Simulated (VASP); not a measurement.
Elastic constants (GPa) of a crystal from LDA (Ceperley-Alder, Perdew-Zunger), VASP's LDA PAW potentials (set 64) (VASP):

|  | xx | yy | zz | yz | xz | xy |
|---|---|---|---|---|---|---|
| xx | 49.1 | 26.2 | 21.5 | 0.0 | 0.0 | 0.0 |
| yy | 26.2 | 66.8 | 30.5 | 0.0 | 0.0 | 0.0 |
| zz | 21.5 | 30.5 | 64.8 | 0.0 | 0.0 | 0.0 |
| yz | 0.0 | 0.0 | 0.0 | 9.8 | 0.0 | 0.0 |
| xz | 0.0 | 0.0 | 0.0 | 0.0 | 6.4 | 0.0 |
| xy | 0.0 | 0.0 | 0.0 | 0.0 | 0.0 | 10.8 |

### Question
Work out the Voigt, Reuss and Hill moduli, Young's modulus and Poisson's ratio.

### Answer
All eigenvalues are positive (smallest 6.4 GPa), so the crystal is stable. K_V = (C11+C22+C33+2(C12+C13+C23))/9 = (180.7 + 2×78.2)/9 = 37.5 GPa; G_V = (180.7 − 78.2 + 3×27.0)/15 = 12.2 GPa. From the compliances, K_R = 36.1 GPa and G_R = 10.6 GPa. Hill: K = 36.8 GPa, G = 11.4 GPa, E = 9KG/(3K+G) = 31.1 GPa, ν = (3K−2G)/(2(3K+G)) = 0.359. K/G = 3.22, above Pugh's 1.75; universal anisotropy A^U = 0.80.

### Question
With a density of 4.14 g/cm³, what are the mean sound speeds?

### Answer
v_l = √((K+4G/3)/ρ) = 3.54 km/s and v_t = √(G/ρ) = 1.66 km/s. The crystal is Rb2O2 (space group Immm), orthorhombic.

The structure comes from a computed database's Rb2O2 entry (Immm); how it stands against other phases isn't given here. It was relaxed first, which changed the volume by -8 %.
